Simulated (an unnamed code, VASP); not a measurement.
# Cross-check of LiBeH3 (perovskite type (invented)) between VASP and the unnamed code

Wanted: the spread between two codes on one cell, functional and k mesh. The cell is generated by rule, not measured, and may not be a known phase. The cell is taken from a series of runs on this material, whose earlier steps may have relaxed, scaled, displaced or heated it; both programs get it as it stands.

Program: the unnamed code. Level of theory: plane waves, with VASP 6.6.1 beside it; PBEsol. Results are calculated unless marked as measured.

## 1. Starting point

The structure is cubic, space group Pm-3m (No. 221). The conventional cell has a = 3.159 Å, b = 3.159 Å, c = 3.159 Å, α = 90.00°, β = 90.00°, γ = 90.00°. Nearest to Li lie 12 H at 2.23 Å. Be has 6 H at 1.58 Å nearest. H has 2 Be at 1.58 Å nearest. Farther neighbours are not listed.

As a file:

```xyz
5
Lattice="3.1589 0.0000 0.0000 0.0000 3.1589 0.0000 0.0000 0.0000 3.1589" Properties=species:S:1:pos:R:3 pbc="T T T"
Li    0.0000    0.0000    0.0000
Be    1.5794    1.5794    1.5794
H     1.5794    1.5794    0.0000
H     1.5794    0.0000    1.5794
H     0.0000    1.5794    1.5794
```

## 2. VASP: relaxation of cell and atoms, PBEsol

The relaxed volume is the usual yardstick between codes: in a stiff, nearly cubic crystal its relative difference is about their pressure difference at one cell divided by the bulk modulus.

Lines of VASP's logs that name or quote its potential files are left out.

INCAR

```
SYSTEM = LiBeH3
PREC = Accurate ; ENCUT = 600
EDIFF = 1E-6 ; ISMEAR = 0
SIGMA = 0.02 ; LREAL = .False.
LASPH = .True. ; NELM = 100
ALGO = Normal ; ISIF = 3
LWAVE = .False. ; LCHARG = .False.
GGA = PS ; IBRION = 2
NSW = 100 ; EDIFFG = -0.005
```

POSCAR

```
LiBeH3
1.0
    3.1588750000      0.0000000000      0.0000000000
    0.0000000000      3.1588750000      0.0000000000
    0.0000000000      0.0000000000      3.1588750000
Li Be H
1 1 3
Direct
    0.0000000000      0.0000000000      0.0000000000
    0.5000000000      0.5000000000      0.5000000000
    0.5000000000      0.5000000000      0.0000000000
    0.5000000000      0.0000000000      0.5000000000
    0.0000000000      0.5000000000      0.5000000000
```

KPOINTS

```
regular mesh
0
Gamma
  8 8 8
  0 0 0
```

PAW data sets: Li_sv, Be and H (PBE family, release 64).

On the command line:

```
$ mpirun -np 1 vasp_std > vasp.out
```

Numbers of over 12 decimals in the logs are rounded to 6 here.

The log of the run:

```text
[banner, memory and clock lines left out]
POSCAR found type information on POSCAR LiBeH
 POSCAR found :  3 types and       5 ions
|                                                                             |
|                                                                             |
|     You enforced a specific xc type in the INCAR file but a different       |
|     [... a line on the potential file left out ...]
|     I HOPE YOU KNOW WHAT YOU ARE DOING!                                     |
|                                                                             |

 LDA part: xc-table for (Slater+PW92), standard interpolation
 POSCAR, INCAR and KPOINTS ok, starting setup
 FFT: planning ... GRIDC
 FFT: planning ... GRID_SOFT
 FFT: planning ... GRID
 WAVECAR not read
 entering main loop
N       E                     dE             d eps       ncg     rms          rms(c)
DAV:   1     0.154032646540E+01    0.15403E+01   -0.35262E+03   560   0.101E+03
DAV:   2    -0.168155955313E+02   -0.18356E+02   -0.18029E+02   840   0.122E+02
DAV:   3    -0.171263110077E+02   -0.31072E+00   -0.31072E+00   720   0.174E+01
DAV:   4    -0.171295696244E+02   -0.32586E-02   -0.32586E-02   872   0.146E+00
DAV:   5    -0.171295736002E+02   -0.39758E-05   -0.39758E-05   712   0.542E-02    0.455E+00
DAV:   6    -0.167012203318E+02    0.42835E+00   -0.25182E-01   792   0.283E+00    0.246E+00
DAV:   7    -0.165097314701E+02    0.19149E+00   -0.43135E-01   792   0.392E+00    0.296E-01
DAV:   8    -0.165105096434E+02   -0.77817E-03   -0.10279E-02   696   0.970E-01    0.723E-02
DAV:   9    -0.165103733050E+02    0.13634E-03   -0.33705E-04   944   0.126E-01    0.150E-02
DAV:  10    -0.165103744532E+02   -0.11482E-05   -0.21827E-05   688   0.439E-02    0.292E-03
DAV:  11    -0.165103744220E+02    0.31176E-07   -0.43741E-07   680   0.595E-03
   1 F= -.16510374E+02 E0= -.16510374E+02  d E =-.165104E+02
       N       E                     dE             d eps       ncg     rms          rms(c)
DAV:   1    -0.165104123948E+02   -0.37942E-04   -0.12423E-04   688   0.130E-01    0.193E-02
DAV:   2    -0.165104123103E+02    0.84533E-07   -0.19735E-05   704   0.348E-02    0.138E-02
DAV:   3    -0.165104111459E+02    0.11644E-05   -0.28536E-06   880   0.128E-02    0.460E-03
DAV:   4    -0.165104109461E+02    0.19975E-06   -0.41924E-07   456   0.567E-03
   2 F= -.16510411E+02 E0= -.16510411E+02  d E =-.365241E-04
       N       E                     dE             d eps       ncg     rms          rms(c)
DAV:   1    -0.165104411422E+02   -0.29996E-04   -0.41246E-04   696   0.236E-01    0.349E-02
DAV:   2    -0.165104406051E+02    0.53709E-06   -0.63543E-05   704   0.618E-02    0.248E-02
DAV:   3    -0.165104365815E+02    0.40235E-05   -0.10107E-05  1008   0.229E-02    0.843E-03
DAV:   4    -0.165104359183E+02    0.66322E-06   -0.79010E-07   480   0.885E-03
   3 F= -.16510436E+02 E0= -.16510436E+02  d E =-.614963E-04
[... lines that VASP prints between these steps are left out, but for these:]
 reached required accuracy - stopping structural energy minimisation
```

OUTCAR, selected parts (step 2):

```text
 ion  position               nearest neighbor table
   1  0.000  0.000  0.000-
   2  0.500  0.500  0.500-   3 1.58   4 1.58   5 1.58   3 1.58   4 1.58   5 1.58
   3  0.500  0.500  0.000-   2 1.58   2 1.58
   4  0.500  0.000  0.500-   2 1.58   2 1.58
   5  0.000  0.500  0.500-   2 1.58   2 1.58

----------------------------------------------------------------------------------------

  volume of cell :      31.5208

  direct lattice vectors                    reciprocal lattice vectors
     3.158875000  0.000000000  0.000000000     0.316568399  0.000000000  0.000000000
     0.000000000  3.158875000  0.000000000     0.000000000  0.316568399  0.000000000
     0.000000000  0.000000000  3.158875000     0.000000000  0.000000000  0.316568399

 Following reciprocal coordinates:
            Coordinates               Weight
  0.000000  0.000000  0.000000      1.000000
  0.125000  0.000000  0.000000      6.000000
  0.250000  0.000000  0.000000      6.000000
  0.375000  0.000000  0.000000      6.000000
  0.500000  0.000000  0.000000      3.000000
  0.125000  0.125000  0.000000     12.000000
  0.250000  0.125000  0.000000     24.000000
  0.375000  0.125000  0.000000     24.000000
  0.500000  0.125000  0.000000     12.000000
  0.250000  0.250000  0.000000     12.000000
  0.375000  0.250000  0.000000     24.000000
  0.500000  0.250000  0.000000     12.000000
  0.375000  0.375000  0.000000     12.000000
  0.500000  0.375000  0.000000     12.000000
  0.500000  0.500000  0.000000      3.000000
  0.125000  0.125000  0.125000      8.000000
  0.250000  0.125000  0.125000     24.000000
  0.375000  0.125000  0.125000     24.000000
  0.500000  0.125000  0.125000     12.000000
  0.250000  0.250000  0.125000     24.000000
  0.375000  0.250000  0.125000     48.000000
[...]
band No.  band energies     occupation
      1     -43.0864      2.00000
      2      -6.0913      2.00000
      3      -2.7293      2.00000
      4       3.4586      2.00000
      5       7.4103      0.00000
      6       7.4103      0.00000
      7      11.5415      0.00000
      8      12.5852      0.00000

 k-point     5 :       0.5000    0.0000    0.0000
  band No.  band energies     occupation
      1     -43.0855      2.00000
      2      -5.4566      2.00000
      3      -3.7223      2.00000
      4       3.5909      2.00000
      5       7.8915      0.00000
      6       7.8915      0.00000
      7      11.7341      0.00000
      8      11.7362      0.00000

 k-point     6 :       0.1250    0.1250    0.0000
  band No.  band energies     occupation
      1     -43.0893      2.00000
      2      -7.2109      2.00000
      3       0.9105      2.00000
      4       2.0286      2.00000
      5       6.2626      0.00000
      6       6.8693      0.00000
      7       8.5056      0.00000
      8      13.9854      0.00000

 k-point     7 :       0.2500    0.1250    0.0000
  band No.  band energies     occupation
      1     -43.0874      2.00000
      2      -6.7092      2.00000
      3      -0.8604      2.00000
      4       2.0655      2.00000
      5       6.8124      0.00000
      6       7.5023      0.00000
      7      10.6230      0.00000
      8      12.4858      0.00000

 [... further k-points ...]

------------------------ aborting loop because EDIFF is reached ----------------------------------------

  FORCE on cell =-STRESS in cart. coord.  units (eV):
  Direction    XX          YY          ZZ          XY          YZ          ZX
  --------------------------------------------------------------------------------------
  augment    18.95979    18.95979    18.95979     0.00000     0.00000     0.00000
  -------------------------------------------------------------------------------------
  Total        0.0011394      0.0011394      0.0011394      0.0000000      0.0000000     -0.0000000
  in kB        0.0580960      0.0580960      0.0580960      0.0000000      0.0000000     -0.0000000
  external PRESSURE =       0.0580960 kB  Pullay stress =       0.0000000 kB

 VOLUME and BASIS-vectors are now :
 -----------------------------------------------------------------------------
  energy-cutoff  :      600.00
  volume of cell :       31.42
      direct lattice vectors                 reciprocal lattice vectors
     3.155553967  0.000000000  0.000000000     0.316901568  0.000000000  0.000000000
    -0.000000000  3.155553967  0.000000000    -0.000000000  0.316901568  0.000000000
    -0.000000000 -0.000000000  3.155553967    -0.000000000 -0.000000000  0.316901568

 POSITION                                       TOTAL-FORCE (eV/Angst)
 -----------------------------------------------------------------------------------
      0.00000      0.00000      0.00000         0.000000      0.000000      0.000000
      1.57778      1.57778      1.57778         0.000000      0.000000      0.000000
      1.57778      1.57778      0.00000        -0.000000      0.000000      0.000000
      1.57778     -0.00000      1.57778        -0.000000     -0.000000      0.000000
     -0.00000      1.57778      1.57778        -0.000000      0.000000      0.000000
 -----------------------------------------------------------------------------------
    total drift:                               -0.000000      0.000000      0.000000

  FREE ENERGIE OF THE ION-ELECTRON SYSTEM (eV)
  ---------------------------------------------------
  free  energy   TOTEN  =       -16.5104359183 eV

  energy  without entropy=      -16.5104359183  energy(sigma->0) =      -16.51043592

 reached required accuracy - stopping structural energy minimisation

[... 17 further parts left out ...]
```

CONTCAR:

```
LiBeH3
   1.00000000000000
     3.1555539666352423    0.0000000000000000    0.0000000000000000
    -0.0000000000000000    3.1555539666352423    0.0000000000000000
    -0.0000000000000000   -0.0000000000000000    3.1555539666352423
  Li              Be              H
     1     1     3
Direct
     0.0000000000000000    0.0000000000000000    0.0000000000000000
     0.5000000000000000    0.5000000000000000    0.5000000000000000
     0.5000000000000000    0.5000000000000000    0.0000000000000000
     0.5000000000000000    0.0000000000000000    0.5000000000000000
     0.0000000000000000    0.5000000000000000    0.5000000000000000
```

## 3. The unnamed code: relaxation of cell and atoms, PBEsol

The unnamed code runs on its default PAW (the set named soft_2) files.

The same cell, functional, mesh and smearing now go to the unnamed code, which takes its cutoff from its data sets.

input.yaml

```yaml
crystal:
  lattice:
    - [3.158875, 0.0, 0.0]
    - [0.0, 3.158875, 0.0]
    - [0.0, 0.0, 3.158875]
  atoms:
    - { symbol: Li, position: [0.0, 0.0, 0.0] }
    - { symbol: Be, position: [0.5, 0.5, 0.5] }
    - { symbol: H, position: [0.5, 0.5, 0.0] }
    - { symbol: H, position: [0.5, 0.0, 0.5] }
    - { symbol: H, position: [0.0, 0.5, 0.5] }
kpoints:
  mp_grid: { grid: [8, 8, 8] }
hamiltonian:
  xc: pbesol
scf:
  occupations: { method: gaussian, width: 0.02 }
output:
  forces: true
  stress: true
  eigenvalues: true
relax:
  adjacent_minimum: "off"
  f_tol: 0.005
  max_steps: 80
  cell: { stress_tol: 0.05 }
```

On the command line:

```
$ dft run input.yaml --threads 4 --pin off --max-ram 9216MiB --backend cpu --events-out ev --progress --plain --runs-dir out
```

The log of the run:

```text
Engine: dft, x86_64-unknown-linux-gnu
Pseudopotentials: kind: paw
Pseudopotential: Li, paw, valence charge 3, recommended cutoff 420 eV (normal), Li.paw
Pseudopotential: Be, paw, valence charge 2, recommended cutoff 420 eV (normal), Be.paw
Pseudopotential: H, paw, valence charge 1, recommended cutoff 420 eV (normal), H.paw
Functional definition: PBEsol
  exchange = pbesol_x
  correlation = pbesol_c
Crystal: 5 atoms, lattice volume = 31.521 Å³
Basis set: ecut = 420 eV, 619 PW (Γ), exchange–correlation on 48×48×48 points (8 copies of the dense FFT grid, shifted against one another)
Bands: 9, of which v1, the nominal top of the filled ones, is band 4 counted from 1 (3 counted from 0)
Symmetry: 48 space group operations
Space group: Pm-3m (ITA 221), of the structure as read, at distance tolerance 3.2e-5 Å
k-points: 35 of 512
Non-local potential: Li, projectors of the file, l = 0: 3, l = 1: 2, l = 2: 1
Non-local potential: Be, projectors of the file, l = 0: 2, l = 1: 2, l = 2: 1
Non-local potential: H, projectors of the file, l = 0: 2, l = 1: 1
PAW form: soft (Blöchl's): semilocal exchange-correlation on the pseudo side does not see the compensation charge
PAW frozen core: Be, regenerated for the run's functional, and the local potential with it (the file was generated under x = pbe(κ = 0.804, μ = 0.219515), c = pbe(β = 0.066725))
PAW one-centre angular grid: Li, 110 points (default); XC on 64 Gauss nodes
PAW one-centre angular grid: Be, 110 points (default); XC on 64 Gauss nodes
PAW one-centre angular grid: H, 110 points (default); XC on 64 Gauss nodes
Initial density: superposition of atomic densities (neutral atoms: chi_scale 0, normalization atom), corrected by the library's trained network
Initial wavefunctions: pseudopotential atomic-orbital guess
Functional: x = pbesol(κ = 0.804, μ = 0.123457), c = pbesol(β = 0.046)
SCF iter   1: F=—  HF=-340.946596 eV  |F-HF|=—  |Δ(HF+E_count)|=         —  Δρ=6.79e-3  dr2=8.71e-3  ethr=1.77e-3  ⟨swp⟩=5.9  Hψ=2255  notcnv=0
preconditioner: auto → none  [insulator: Δε(μ)=1.080 eV  Ē_g=11.916 eV  σ=0.020 eV  W_gap=1.00  n_scr=6 (ndim 8)  ℏωp=16.2 eV  f_vac=0.000  D(μ)=0.00/eV (n_scr^D=0)  ε∞_Penn≈2.8]
SCF iter   2: F=—  HF=-340.943324 eV  |F-HF|=—  |Δ(HF+E_count)|=   3.27e-3  Δρ=2.48e-3  dr2=1.14e-3  ethr=1.09e-4  ⟨swp⟩=1.5  Hψ=611  notcnv=0  defer=12
SCF iter   3: F=—  HF=-340.942808 eV  |F-HF|=—  |Δ(HF+E_count)|=   5.15e-4  Δρ=6.76e-5  dr2=1.16e-6  ethr=1.43e-5  ⟨swp⟩=2.8  Hψ=470  notcnv=0  defer=29
SCF iter   4: F=—  HF=-340.942739 eV  |F-HF|=—  |Δ(HF+E_count)|=   6.93e-5  Δρ=1.25e-5  dr2=1.48e-8  ethr=1.45e-8  ⟨swp⟩=2.1  Hψ=386  notcnv=0  defer=29
iter 5 did not close the SCF: its close was put off for the readings that it lacked (scf_convergence_deferred on its scf_iter line)
SCF iter   5: F=-340.942739 eV  HF=-340.942739 eV  |F-HF|=7.84e-10  |Δ(HF+E_count)|=  5.53e-10  Δρ=3.20e-6  dr2=1.11e-9  ethr=1.85e-10  ⟨swp⟩=2.4  Hψ=418  notcnv=0  defer=29
SCF iter   6: F=-340.942739 eV  HF=-340.942739 eV  |F-HF|=2.56e-12  |Δ(HF+E_count)|=  9.99e-10  Δρ=1.48e-7  dr2=7.27e-12  ethr=1.38e-11  ⟨swp⟩=3.6  Hψ=1282  notcnv=0
SCF 1 converged in 6 iterations: F = -340.942739 eV  dr2 = 7.27e-12
  greatest PAW one-centre occupation: 0.999 electrons in one spin orbital (limit 2), on the Li atom at site 0 (counted from 0), in its partial waves of l = 0
relax step   1: F+E_penalty+E_count = -340.94273910 eV  Δ(F+E_penalty+E_count) = +0.000e0 eV  max|allowed force component| = 5.769e-31 eV/Å  Δτ_max = 0.0000 Å  P = -0.171 GPa  Ω = 31.521 Å³  (6 SCF iters, dr2 threshold 1.00e-7 eV, accepted)
[...]
relax step   2: F+E_penalty+E_count = -340.94284742 eV  Δ(F+E_penalty+E_count) = -1.083e-4 eV  max|allowed force component| = 1.689e-30 eV/Å  Δτ_max = 0.0000 Å  P = -0.053 GPa  Ω = 31.464 Å³  energy of the carried Pulay correction = +6.844e-5 eV  (3 SCF iters, dr2 threshold 7.34e-8 eV, accepted)
[...]
relax step   3: F+E_penalty+E_count = -340.94288256 eV  Δ(F+E_penalty+E_count) = -3.514e-5 eV  max|allowed force component| = 1.586e-31 eV/Å  Δτ_max = 0.0000 Å  P = +0.000 GPa  Ω = 31.438 Å³  energy of the carried Pulay correction = +9.933e-5 eV  (3 SCF iters, dr2 threshold 7.11e-9 eV, accepted)
[...]
relax step   4: F+E_penalty+E_count = -340.94273830 eV  Δ(F+E_penalty+E_count) = +1.443e-4 eV  max|allowed force component| = 2.013e-31 eV/Å  Δτ_max = 0.0000 Å  P = -0.002 GPa  Ω = 31.438 Å³  stress off target by 2.06e-3 GPa  SCF on the basis re-selected at this cell (its energy is not comparable with the rows above)  (4 SCF iters)
basis re-selected at this cell: Δ(F+E_penalty+E_count) = +1.443e-4 eV, ΔP = -0.002 GPa vs the last step (what re-selecting the basis moved, of the pressure what is left beyond the Pulay correction that the steps carried, after the strain that the cell walked since its last selection, with what the two solves' SCF thresholds leave and, on support functions, any second-order correction that the steps lacked; it is no m [...]
SCF converged after 4 iterations
Free energy (F): -340.942738 eV
Harris-Foulkes:  -340.942738 eV  (|F-HF|=2.84e-13)
Internal energy: -340.942738 eV  (E = F + TS)
E sigma→0 (E₀):  -340.942738 eV
Fermi energy:    4.921188 eV
--- Per-component energies (eV) ---
  E_band       = -93.387837
  E_kinetic    = 84.460521
  E_local      = -141.789307  (includes V_loc(G=0)·N_el)
  E_nonlocal   = -24.722592
  E_hartree    = 36.934469
  E_xc         = -57.639525
  E_vxc        = -70.345102  (∫ρ·V_xc dr)
  E_paw        = -78.160326  (= ΣΔE_a)
  E_vpaw       = -14.856769  (= ΣTr[D̂ρ^β])
  E_aug_tail   = -0.003528  (compensation charges beyond the density's cutoff)
  E_ewald      = -160.031982
  E_core_change = 0.009531  (= ΣΔE_core)
  E_smearing   = -0.000000  (= −TS)
  E_closure    = -0.000000  (closes the sum)
  Σ components = -340.942738   (vs F -340.942738, Δ=0.00e0)
--- Forces (eV/Å), atoms counted from 1 ---
  atom   1  Li    -0.00000000     0.00000000     0.00000000
  atom   2  Be     0.00000000     0.00000000     0.00000000
  atom   3  H     -0.00000000     0.00000000     0.00000000
  atom   4  H     -0.00000000     0.00000000     0.00000000
  atom   5  H      0.00000000    -0.00000000     0.00000000
  max |Σ_I F_I| component: 3.16e-31 eV/Å
--- Stress (GPa, compression-positive) ---
       -0.002061       0.000000      -0.000000
        0.000000      -0.002061       0.000000
       -0.000000       0.000000      -0.002061
  P = ⅓ Tr σ = -0.0021 GPa (-0.021 kbar)
--- Band table (eV; the first three rows and the last of 35) ---
  k-point 0: bands = ["-42.3577", "-6.7923", "3.5584", "3.5584", "6.6302", "6.6302", "6.6302", "14.5186", "17.6945"]
  k-point 1: bands = ["-42.3570", "-6.6229", "2.0275", "3.6596", "6.8244", "6.8244", "8.3463", "14.6615", "16.8429"]
  k-point 2: bands = ["-42.3551", "-6.1212", "-0.1280", "3.9210", "7.3802", "7.3802", "10.7788", "15.1394", "15.1394"]
  k-point 34: bands = ["-42.3429", "-0.8884", "-0.8884", "-0.8884", "5.4971", "6.1706", "6.1706", "6.1706", "14.0498"]
--- Relaxed structure (3 steps of the walk, 3 accepted, 1 SCFs on fresh bases) ---
  F+E_penalty+E_count = -340.94273830 eV   max|allowed force component| = 2.013e-31 eV/Å   (the final SCF, on the basis selected at the relaxed cell)
  cell:  # Å, volume = 31.4383 Å³
    - [3.156118, 0, 0]
    - [0, 3.156118, 0.0]
    - [0, 0.0, 3.156118]
  atoms:
    - { symbol: Li, position: [0, 0, 0] }
    - { symbol: Be, position: [0.5, 0.5, 0.5] }
    - { symbol: H, position: [0.5, 0.5, 0] }
    - { symbol: H, position: [0.5, 0, 0.5] }
    - { symbol: H, position: [0, 0.5, 0.5] }
```

It took 1.4 s on 4 threads of Intel Xeon Platinum 8259CL at 2.50GHz (Skylake/Cascade Lake), shared host; peak memory 0.36 GiB.

In the SCF lines HF is the Harris–Foulkes energy and dr2 the Hartree energy of the density residual, in eV; the loop may stop once dr2 is under the threshold and the program's other checks hold. Hψ counts applications of the Hamiltonian.

## 4. Side by side

Known differences besides the potentials themselves: the cutoff is 420 eV in the unnamed code and 600 eV in VASP; the unnamed code makes its cores anew for this functional, VASP keeps those of its PBE data sets; the unnamed code adds a Pulay correction to the stress that steers its cell, VASP none. Total energies have different zeros and are not compared.

Compared:

```
                                         quantity  unnamed  VASP  difference
                                      volume (Å³)   31.44  31.42     +0.05 %
edge a after relaxation, in the typed setting (Å)   3.156  3.156     +0.02 %
```

## 5. Results

| Quantity | Value |
| --- | --- |
| difference in volume (relaxation of cell and atoms, PBEsol) | 0.054 % |

The difference in volume is 0.054 % (relaxation of cell and atoms, PBEsol), within the 1.2 % picked in this series as the mark of a large difference, as far as the stopping tolerances let one tell. Such differences can come from data sets, numerical settings and the points named under the comparisons, not from the functional's error against experiment.

[Lines on the potential files, build, host, timing and source positions are cut from VASP's logs without a mark.]

[Logs are printed without paths, hosts, clocks, repeated set-up lines and the standing remarks that a program may print on its own settings, such as how far it seeks lower states.]

[Hosts, paths, dates, database ids (printed as entryN), source tags and the programs' standing remarks are cut or masked in the printed files.]

[VASP runs that did not converge can be left out without a line of their own.]
